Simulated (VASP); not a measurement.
Calculation: RPBE GGA, VASP's PBE PAW potentials (set 64) (plane waves; VASP).

A VASP calculation is set up with these files.

**POSCAR**
```
La
1
    1.9093948320    -3.3071690972    -0.0000000000
    1.9093948320     3.3071690972    -0.0000000000
    0.0000000000    -0.0000000000    12.3632286148
La
4
Direct
  0.0000000000   0.0000000000   0.5000000000
  0.0000000000   0.0000000000   1.0000000000
  0.3333330000   0.6666670000   0.2500000000
  0.6666670000   0.3333330000   0.7500000000
```

INCAR:
```
! general
SYSTEM =La
PREC   =Accurate
ENCUT  =520   ! plane-wave cut-off (eV)
LREAL  =.FALSE.
LASPH  =.TRUE.   ! aspherical one-centre terms
ICHARG =11   ! fixed density

! electronic loop
EDIFF  =1E-7
NELM   =100   ! most electronic steps
ALGO   =Normal   ! blocked Davidson
LMAXMIX=6   ! l cut-off of mixed one-centre charges

! smearing
ISMEAR =0
SIGMA  =0.05   ! width (eV)

! functional
GGA    =RP   ! RPBE

! output
LWAVE  =.FALSE.
LCHARG =.FALSE.
LORBIT =11
```

**KPOINTS**
```
k-points along high-symmetry lines
10
Line-mode
Reciprocal
  0.000000   0.000000   0.000000 ! GAMMA
 -0.000000   0.500000   0.000000 ! M

 -0.000000   0.500000   0.000000 ! M
 -0.333333   0.666667   0.000000 ! K

 -0.333333   0.666667   0.000000 ! K
  0.000000   0.000000   0.000000 ! GAMMA

  0.000000   0.000000   0.000000 ! GAMMA
  0.000000   0.000000   0.500000 ! A

  0.000000   0.000000   0.500000 ! A
 -0.000000   0.500000   0.500000 ! L

 -0.000000   0.500000   0.500000 ! L
 -0.333333   0.666667   0.500000 ! H

 -0.333333   0.666667   0.500000 ! H
  0.000000   0.000000   0.500000 ! A

 -0.000000   0.500000   0.500000 ! L
 -0.000000   0.500000   0.000000 ! M

 -0.333333   0.666667   0.500000 ! H
 -0.333333   0.666667   0.000000 ! K
```

POTCAR, in this order: La (PBE.64 set). Program: vasp_std. Read from the step before: CHGCAR.

What VASP printed:

File OUTCAR:
```
 ion  position               nearest neighbor table
   1  0.000  0.000  0.500-
   2  0.000  0.000  0.000-
   3  0.333  0.667  0.250-
   4  0.667  0.333  0.750-
  LATTYP: Found a hexagonal cell.
 ALAT       =     3.8187898688
 C/A-ratio  =     3.2374728748
 Subroutine PRICEL returns:
 Original cell was already a primitive cell.
 Subroutine GETGRP returns: Found 24 space group operations
The static configuration has the point symmetry D_3d.
 The point group associated with its full space group is D_6h.
The dynamic configuration has the point symmetry D_3d.
 Subroutine INISYM returns: Found 24 space group operations
   k-points           NKPTS =     90   k-points in BZ     NKDIM =     90   number of bands    NBANDS=     26
   number of dos      NEDOS =    301   number of ions     NIONS =      4
   total plane-waves  NPLWV =  75264
   dimension x,y,z NGX =    28 NGY =   28 NGZ =   96
   dimension x,y,z NGXF=    56 NGYF=   56 NGZF=  192
   ions per type =               4
   PREC   = accura    normal or accurate (medium, high low for compatibility)
   ISTART =      0    job   : 0-new  1-cont  2-samecut
   ICHARG =     11    charge: 1-file 2-atom 10-const
   ISPIN  =      1    spin polarized calculation?
   LNONCOLLINEAR =      F non collinear calculations
   LSORBIT =      F    spin-orbit coupling
   INIWAV =      1    electr: 0-lowe 1-rand  2-diag
   ENCUT  =  520.0 eV  38.22 Ry    6.18 a.u.   7.10  7.10 22.99*2*pi/ulx,y,z
   NELM   =    100;   NELMIN=  2; NELMDL= -5     # of ELM steps
   EDIFF  = 0.1E-06   stopping-criterion for ELM
   LREAL  =      F    real-space projection
   NLSPLINE    = F    spline interpolate recip. space projectors
   LMAXMIX     =    6 max onsite mixed and CHGCAR
   VOSKOWN=      0    Vosko Wilk Nusair interpolation
   EDIFFG = 0.1E-05   stopping-criterion for IOM
   NSW    =      0    number of steps for IOM
   NBLOCK =      1;   KBLOCK =      1    inner block; outer block
   IBRION =     -1    ionic relax: 0-MD 1-quasi-New 2-CG
   NFREE  =      0    steps in history (QN), initial steepest desc. (CG)
...
```

### OSZICAR
```
       N       E                     dE             d eps       ncg     rms          rms(c)
DAV:   1     0.575533801005E+03    0.57553E+03   -0.15151E+04  4680   0.228E+03
DAV:   2     0.120463971648E+03   -0.45507E+03   -0.44952E+03  7224   0.440E+02
DAV:   3    -0.182727143111E+01   -0.12229E+03   -0.12129E+03  8448   0.273E+02
DAV:   4    -0.166591908757E+02   -0.14832E+02   -0.14533E+02  8640   0.963E+01
DAV:   5    -0.185432493968E+02   -0.18841E+01   -0.18042E+01  9136   0.326E+01
DAV:   6    -0.188073215614E+02   -0.26407E+00   -0.25498E+00  9096   0.109E+01
DAV:   7    -0.188438671085E+02   -0.36546E-01   -0.35740E-01  8984   0.347E+00
DAV:   8    -0.188503166529E+02   -0.64495E-02   -0.63110E-02  9080   0.118E+00
DAV:   9    -0.188516246265E+02   -0.13080E-02   -0.12770E-02  8992   0.398E-01
DAV:  10    -0.188519139751E+02   -0.28935E-03   -0.28597E-03  9176   0.149E-01
DAV:  11    -0.188519790345E+02   -0.65059E-04   -0.64701E-04  7832   0.564E-02
DAV:  12    -0.188519935537E+02   -0.14519E-04   -0.14458E-04  7088   0.237E-02
DAV:  13    -0.188519967692E+02   -0.32155E-05   -0.32072E-05  6424   0.102E-02
DAV:  14    -0.188519974695E+02   -0.70033E-06   -0.69900E-06  5024   0.519E-03
DAV:  15    -0.188519976215E+02   -0.15199E-06   -0.15171E-06  4864   0.345E-03
DAV:  16    -0.188519976555E+02   -0.34005E-07   -0.33959E-07  4720   0.219E-03
   1 F= -.18851998E+02 E0= -.18848219E+02  d E =-.755816E-02
```

**OUTCAR**
```
 val. band max:        7.5667263047   @ k =  -0.1481   0.5741   0.0000

 cond. band min:       7.5703428715   @ k =  -0.2593   0.5185   0.0000



 k-point     1 :       0.0000    0.0000    0.0000
  band No.  band energies     occupation
      1     -25.4843      2.00000
      2     -25.4085      2.00000
      3     -25.3975      2.00000
      4     -25.3195      2.00000
      5      -9.7729      2.00000
      6      -9.2080      2.00000
      7      -9.2041      2.00000
      8      -8.7458      2.00000
      9      -8.7458      2.00000
     10      -8.6772      2.00000
     11      -8.6772      2.00000
     12      -8.6559      2.00000
     13      -8.6559      2.00000
     14      -8.5854      2.00000
     15      -8.5854      2.00000
     16      -8.5702      2.00000
     17       4.2904      2.00000
     18       5.5583      2.00000
     19       5.5763      2.00000
     20       5.8159      2.00000
     21       7.9442      0.00000
     22       8.0616      0.00000
     23       8.7135      0.00000
     24       8.7214      0.00000
     25       8.7592      0.00000
     26       8.8047      0.00000

 k-point     2 :       0.0000    0.0556    0.0000
  band No.  band energies     occupation
      1     -25.4802      2.00000
      2     -25.4054      2.00000
      3     -25.3944      2.00000
      4     -25.3175      2.00000
      5      -9.7616      2.00000
      6      -9.2109      2.00000
      7      -9.2073      2.00000
      8      -8.7744      2.00000
      9      -8.7548      2.00000
     10      -8.6980      2.00000
     11      -8.6837      2.00000
     12      -8.6773      2.00000
     13      -8.6623      2.00000
     14      -8.6150      2.00000
     15      -8.5891      2.00000
     16      -8.5746      2.00000
     17       4.3675      2.00000
     18       5.6297      2.00000
     19       5.6470      2.00000
     20       5.8892      2.00000
     21       7.8563      0.00000
     22       8.0097      0.00000
     23       8.4574      0.00000
...
```

The density is held fixed in this step, so its total energy and stress have no physical meaning.

The crystal is La in the dhcp structure. It was relaxed first. It is a metal: the "val. band max" and "cond. band min" are only the highest filled and lowest empty levels among the sampled points of the path, and the small distance between them is no band gap.
